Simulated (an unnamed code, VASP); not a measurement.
# SnO2 in two plane-wave programs, part 2 of 3

Wanted: the spread between two codes on one cell, functional and k mesh. The cell is taken from a series of runs on this material, whose earlier steps may have relaxed, scaled, displaced or heated it; both programs get it as it stands.

VASP 6.6.1 and the unnamed code.

So far: Set-up; the unnamed code: zone-centre phonons, PBE.

## (3) VASP: zone-centre phonons, PBE

Level of this step: PBE; plane waves and PAW (Sn_d, O) (VASP).

The same cell, functional and mesh now go to VASP, with its own data sets.

Lines of VASP's logs that name or quote its potential files are left out.

INCAR reads:

```
SYSTEM = SnO2
PREC = Accurate
ENCUT = 600
EDIFF = 1E-08
NELM = 120
ISMEAR = 0
SIGMA = 0.01
LREAL = .FALSE.
ALGO = Normal
GGA = PE
NBANDS = 19
LORBIT = 11
LWAVE = .FALSE.
LCHARG = .FALSE.
ISIF = 2
IBRION = 8
LEPSILON = .TRUE.
LASPH = .TRUE.
GGA_COMPAT = .FALSE.
EFERMI = MIDGAP
NELMDL = -8
KPAR = 2
```

POSCAR reads:

```
SnO2
1.0
    3.2275490964      0.0000000000      0.0000000000
   -1.6137745482      2.7951395095      0.0000000000
    0.0000000000      0.0000000000     28.7000000000
Sn O
1 2
Direct
    0.2222222222      0.4444444445      0.3484320557
    0.8888888889      0.7777777778      0.3836816513
    0.5555555555      0.1111111112      0.3131824601
```

KPOINTS reads:

```
Automatic mesh
0
Gamma
9 9 1
0 0 0
```

The projector-augmented-wave data sets are Sn_d and O (PBE family, release 64).

Launch:

```bash
> mpirun -np 2 vasp_std
```

What it wrote:

```text
[banner, memory and clock lines left out]
running    2 mpi-ranks, on    1 nodes
 distrk:  each k-point on    1 cores,    2 groups
 distr:  one band on    1 cores,    1 groups

 POSCAR found type information on POSCAR SnO
 POSCAR found :  2 types and       3 ions
 LDA part: xc-table for (Slater+PW92), standard interpolation
 POSCAR, INCAR and KPOINTS ok, starting setup
 FFT: planning ... GRIDC
 FFT: planning ... GRID_SOFT
 FFT: planning ... GRID
 WAVECAR not read
 entering main loop
       N       E                     dE             d eps       ncg     rms          rms(c)
DAV:   1     0.251352688630E+03    0.25135E+03   -0.12289E+04   512   0.123E+03
DAV:   2     0.163190796666E+02   -0.23503E+03   -0.22528E+03   644   0.284E+02
DAV:   3    -0.202397200784E+02   -0.36559E+02   -0.36470E+02   606   0.136E+02
DAV:   4    -0.211736740729E+02   -0.93395E+00   -0.93349E+00   633   0.256E+01
DAV:   5    -0.211858013068E+02   -0.12127E-01   -0.12124E-01   602   0.281E+00
DAV:   6    -0.211862088151E+02   -0.40751E-03   -0.40748E-03   630   0.493E-01
DAV:   7    -0.211862208928E+02   -0.12078E-04   -0.12078E-04   688   0.753E-02
DAV:   8    -0.211862210122E+02   -0.11941E-06   -0.11935E-06   630   0.733E-03    0.107E+01
DAV:   9    -0.182056094148E+02    0.29806E+01   -0.14065E+01   717   0.603E+01    0.447E+00
DAV:  10    -0.182096701479E+02   -0.40607E-02   -0.76614E-01   462   0.685E+00    0.225E+00
DAV:  11    -0.181891070953E+02    0.20563E-01   -0.78479E-02   556   0.295E+00    0.732E-01
DAV:  12    -0.181862145935E+02    0.28925E-02   -0.14101E-02   705   0.188E+00    0.102E-01
DAV:  13    -0.181867928477E+02   -0.57825E-03   -0.20947E-03   548   0.414E-01    0.381E-02
DAV:  14    -0.181868730900E+02   -0.80242E-04   -0.12950E-04   653   0.109E-01    0.172E-02
[...]
DAV:  20    -0.181871490986E+02   -0.16093E-04   -0.41628E-07   575   0.297E-03    0.961E-04
DAV:  21    -0.181871571598E+02   -0.80612E-05   -0.42643E-07   578   0.468E-03    0.488E-04
DAV:  22    -0.181871585872E+02   -0.14274E-05   -0.19728E-08   558   0.173E-03    0.177E-04
DAV:  23    -0.181871596613E+02   -0.10740E-05   -0.92643E-09   457   0.558E-04    0.805E-05
DAV:  24    -0.181871602754E+02   -0.61412E-06   -0.62250E-09   456   0.347E-04    0.273E-05
DAV:  25    -0.181871603870E+02   -0.11160E-06   -0.79158E-10   481   0.184E-04    0.144E-05
DAV:  26    -0.181871604029E+02   -0.15878E-07    0.72364E-11   520   0.634E-05    0.496E-06
DAV:  27    -0.181871604117E+02   -0.88962E-08    0.11815E-10   418   0.467E-05
   1 F= -.18187160E+02 E0= -.18187160E+02  d E =0.000000E+00
 Linear response reoptimize wavefunctions to high precision
DAV:   1    -0.181871604196E+02   -0.78362E-08    0.11964E-10   455   0.434E-05
DAV:   2    -0.181871604197E+02   -0.10186E-09    0.12414E-10   479   0.130E-05
DAV:   3    -0.181871604197E+02   -0.16371E-10    0.13714E-10   412   0.732E-06
 Linear response G [H, r] |phi>, progress :
  Direction:   1
       N       E                     dE             d eps       ncg     rms
RMM:   1    -0.598008473541E+02   -0.59801E+02    0.86839E+02   609   0.294E+02
RMM:   2    -0.784161238786E+02   -0.18615E+02   -0.45184E+01   872   0.559E+01
RMM:   3    -0.793061807033E+02   -0.89006E+00   -0.28856E+00   936   0.128E+01
RMM:   4    -0.794103580038E+02   -0.10418E+00   -0.26473E-01   975   0.351E+00
RMM:   5    -0.794151802693E+02   -0.48223E-02   -0.28242E-02   976   0.111E+00
RMM:   6    -0.794162177274E+02   -0.10375E-02   -0.50096E-03   990   0.372E-01
RMM:   7    -0.794163677833E+02   -0.15006E-03   -0.14311E-03   996   0.123E-01
RMM:   8    -0.794163764969E+02   -0.87136E-05   -0.94630E-05  1005   0.379E-02
RMM:   9    -0.794163783252E+02   -0.18282E-05    0.15707E-04   992   0.124E-02
RMM:  10    -0.794163783061E+02    0.19072E-07   -0.74800E-05  1020   0.438E-03
RMM:  11    -0.794163783662E+02   -0.60124E-07    0.10544E-05   968   0.173E-03
RMM:  12    -0.794163783576E+02    0.86421E-08   -0.69605E-06   933   0.844E-04
RMM:  13    -0.794163783399E+02    0.17706E-07    0.23597E-06   860   0.590E-04
RMM:  14    -0.794163783526E+02   -0.12690E-07   -0.11906E-06   781   0.512E-04
RMM:  15    -0.794163783532E+02   -0.67058E-09    0.57692E-06   714   0.485E-04
RMM:  16    -0.794163783619E+02   -0.86766E-08   -0.12300E-07   700   0.478E-04
RMM:  17    -0.794163783595E+02    0.23706E-08   -0.21731E-06   680   0.478E-04
 Linear response G [H, r] |phi>, progress :
  Direction:   2
       N       E                     dE             d eps       ncg     rms
[...]
RMM:   2    -0.293370160037E+00   -0.11555E+00   -0.10467E-01   885   0.154E+00    0.183E+00
RMM:   3    -0.153945595458E+00    0.13942E+00   -0.48856E-01   863   0.357E+00    0.141E+00
RMM:   4    -0.116039277420E+00    0.37906E-01   -0.71987E-02   860   0.158E+00    0.432E-01
RMM:   5    -0.941429647292E-01    0.21896E-01   -0.71858E-02   895   0.140E+00    0.142E-01
RMM:   6    -0.903076400070E-01    0.38353E-02   -0.66328E-03   907   0.407E-01    0.160E-01
RMM:   7    -0.879335820612E-01    0.23741E-02   -0.42717E-03   876   0.298E-01    0.360E-02
RMM:   8    -0.878094046427E-01    0.12418E-03   -0.10761E-03   921   0.143E-01    0.464E-02
RMM:   9    -0.875366818279E-01    0.27272E-03   -0.52355E-04   932   0.936E-02    0.856E-03
[...]
RMM:  15    -0.205384033185E+00   -0.10997E-07    0.12306E-07  1935   0.606E-05    0.577E-07
RMM:  16    -0.205384031663E+00    0.15214E-08    0.81821E-08  1692   0.471E-05    0.853E-07
 first order change of Fermi-energy   0.85710E-04
 force on displaced ion       1 direction 1 : -13.841   0.000   0.000
 Born effective charge ion    1 direction 1 :   4.468   0.000   0.000
 Linear response progress:
  Degree of freedom:   2/  4
       N       E                     dE             d eps       ncg     rms          rms(c)
RMM:   1    -0.242952790134E+00   -0.24295E+00    0.21431E+00   602   0.190E+01
RMM:   2    -0.247889654204E+00   -0.49369E-02   -0.23492E-02   852   0.122E+00    0.139E-01
RMM:   3    -0.246016551698E+00    0.18731E-02   -0.23037E-03   915   0.356E-01    0.971E-02
RMM:   4    -0.244424257793E+00    0.15923E-02   -0.10863E-03   913   0.223E-01    0.372E-02
RMM:   5    -0.244041218240E+00    0.38304E-03   -0.17316E-04   945   0.769E-02    0.209E-02
RMM:   6    -0.243975431806E+00    0.65786E-04   -0.45250E-05   903   0.379E-02    0.861E-03
RMM:   7    -0.244038645789E+00   -0.63214E-04   -0.65902E-06   922   0.139E-02    0.257E-03
RMM:   8    -0.244064470991E+00   -0.25825E-04   -0.11740E-05   913   0.119E-02    0.164E-03
RMM:   9    -0.244053245058E+00    0.11226E-04   -0.32919E-06   951   0.620E-03    0.989E-04
RMM:  10    -0.244060854548E+00   -0.76095E-05   -0.10980E-06   886   0.350E-03    0.373E-04
RMM:  11    -0.244057935382E+00    0.29192E-05   -0.59073E-07   919   0.200E-03    0.435E-04
RMM:  12    -0.244059560450E+00   -0.16251E-05   -0.49239E-07   938   0.138E-03    0.148E-04
RMM:  13    -0.244059694649E+00   -0.13420E-06   -0.47569E-07   964   0.482E-04    0.102E-04
RMM:  14    -0.244059518290E+00    0.17636E-06   -0.22233E-07   923   0.431E-04    0.315E-05
RMM:  15    -0.244059582472E+00   -0.64182E-07   -0.23055E-07   975   0.125E-04    0.256E-05
RMM:  16    -0.244059635696E+00   -0.53223E-07    0.65688E-08   908   0.194E-04    0.114E-05
RMM:  17    -0.244059671537E+00   -0.35841E-07   -0.96114E-08   956   0.583E-05    0.568E-06
RMM:  18    -0.244059639539E+00    0.31998E-07   -0.14779E-09   891   0.801E-05    0.386E-06
RMM:  19    -0.244059650145E+00   -0.10606E-07    0.12374E-08   953   0.249E-05    0.200E-06
RMM:  20    -0.244059650456E+00   -0.31104E-09    0.11408E-08   890   0.175E-05    0.413E-07
 first order change of Fermi-energy  -0.93002E-03
 force on displaced ion       1 direction 3 :   0.000  -0.000 -25.245
 Born effective charge ion    1 direction 3 :   0.000  -0.000   0.828
 Linear response progress:
  Degree of freedom:   3/  4
       N       E                     dE             d eps       ncg     rms          rms(c)
RMM:   1    -0.370475382830E+00   -0.37048E+00    0.23964E-01  3344   0.402E+00
RMM:   2    -0.355528680830E+00    0.14947E-01   -0.10704E-02  2648   0.114E+00    0.155E-01
RMM:   3    -0.357561361524E+00   -0.20327E-02   -0.15874E-03  2815   0.306E-01    0.838E-02
RMM:   4    -0.359194684709E+00   -0.16333E-02   -0.50348E-04  2712   0.165E-01    0.176E-02
RMM:   5    -0.359201767677E+00   -0.70830E-05   -0.41957E-05  3094   0.427E-02    0.880E-03
RMM:   6    -0.359097683444E+00    0.10408E-03   -0.84762E-06  3135   0.185E-02    0.183E-03
RMM:   7    -0.359127461417E+00   -0.29778E-04   -0.64748E-07  3171   0.544E-03    0.894E-04
RMM:   8    -0.359119831273E+00    0.76301E-05   -0.16002E-07  3230   0.211E-03    0.172E-04
RMM:   9    -0.359120225574E+00   -0.39430E-06    0.16698E-07  3385   0.666E-04    0.905E-05
RMM:  10    -0.359121353777E+00   -0.11282E-05    0.45984E-08  3280   0.260E-04    0.151E-05
RMM:  11    -0.359121331971E+00    0.21807E-07    0.51374E-08  3399   0.929E-05    0.541E-06
RMM:  12    -0.359121386567E+00   -0.54596E-07   -0.19763E-08  3314   0.450E-05    0.262E-06
RMM:  13    -0.359121357927E+00    0.28640E-07   -0.72163E-11  3305   0.265E-05    0.518E-07
RMM:  14    -0.359121367039E+00   -0.91121E-08   -0.41067E-10  2980   0.200E-05    0.297E-07
 first order change of Fermi-energy  -0.11273E-03
 force on displaced ion       2 direction 1 :  -8.968   0.000   0.000
 Born effective charge ion    2 direction 1 :  -2.234  -0.000  -0.000
 Linear response progress:
  Degree of freedom:   4/  4
       N       E                     dE             d eps       ncg     rms          rms(c)
RMM:   1    -0.409323655335E+00   -0.40932E+00    0.21218E-01   946   0.413E+00
RMM:   2    -0.396613874081E+00    0.12710E-01   -0.13919E-02   810   0.101E+00    0.190E-01
RMM:   3    -0.397492206459E+00   -0.87833E-03   -0.22322E-03   885   0.323E-01    0.815E-02
RMM:   4    -0.398138735754E+00   -0.64653E-03   -0.33329E-04   870   0.130E-01    0.392E-02
RMM:   5    -0.398552183527E+00   -0.41345E-03   -0.18778E-04   911   0.861E-02    0.118E-02
RMM:   6    -0.398526082621E+00    0.26101E-04   -0.89898E-06   933   0.212E-02    0.729E-03
RMM:   7    -0.398380679520E+00    0.14540E-03   -0.38148E-06   842   0.130E-02    0.208E-03
RMM:   8    -0.398375687521E+00    0.49920E-05   -0.73847E-07   877   0.508E-03    0.155E-03
RMM:   9    -0.398337060512E+00    0.38627E-04   -0.26073E-06   900   0.601E-03    0.640E-04
RMM:  10    -0.398322899624E+00    0.14161E-04   -0.70961E-07   918   0.283E-03    0.379E-04
RMM:  11    -0.398311729701E+00    0.11170E-04   -0.41210E-07   931   0.186E-03    0.241E-04
RMM:  12    -0.398308814812E+00    0.29149E-05   -0.12853E-06   891   0.117E-03    0.940E-05
RMM:  13    -0.398307285199E+00    0.15296E-05   -0.17132E-06   970   0.558E-04    0.812E-05
RMM:  14    -0.398306007967E+00    0.12772E-05   -0.25056E-07   865   0.401E-04    0.395E-05
RMM:  15    -0.398305433149E+00    0.57482E-06    0.61004E-07   968   0.179E-04    0.210E-05
RMM:  16    -0.398305140529E+00    0.29262E-06   -0.11933E-08   862   0.155E-04    0.122E-05
RMM:  17    -0.398304990727E+00    0.14980E-06    0.52640E-09   946   0.113E-04    0.577E-06
RMM:  18    -0.398304956135E+00    0.34592E-07    0.52333E-08   944   0.663E-05    0.538E-06
RMM:  19    -0.398304908104E+00    0.48031E-07   -0.57559E-09   942   0.509E-05    0.156E-06
RMM:  20    -0.398304895060E+00    0.13044E-07    0.11456E-08   944   0.334E-05    0.103E-06
RMM:  21    -0.398304890052E+00    0.50076E-08    0.75285E-09   942   0.274E-05    0.687E-07
 first order change of Fermi-energy  -0.18233E+01
 force on displaced ion       2 direction 3 :   0.000   0.000 -12.927
 Born effective charge ion    2 direction 3 :   0.000   0.000  -0.414
 Born effective charges drift removed
 Linear response finished
```

Hardware: 2 MPI ranks of Intel Xeon Platinum 8559C (Emerald Rapids), shared host.

(Part 2 of 3 ends here.)

[Lines on the potential files, build, host, timing and source positions are cut from VASP's logs without a mark.]

[Logs are printed without paths, hosts, clocks, repeated set-up lines and the standing remarks that a program may print on its own settings, such as how far it seeks lower states.]

[Hosts, paths, dates, database ids (printed as entryN), source tags and the programs' standing remarks are cut or masked in the printed files.]

[VASP runs that did not converge can be left out without a line of their own.]
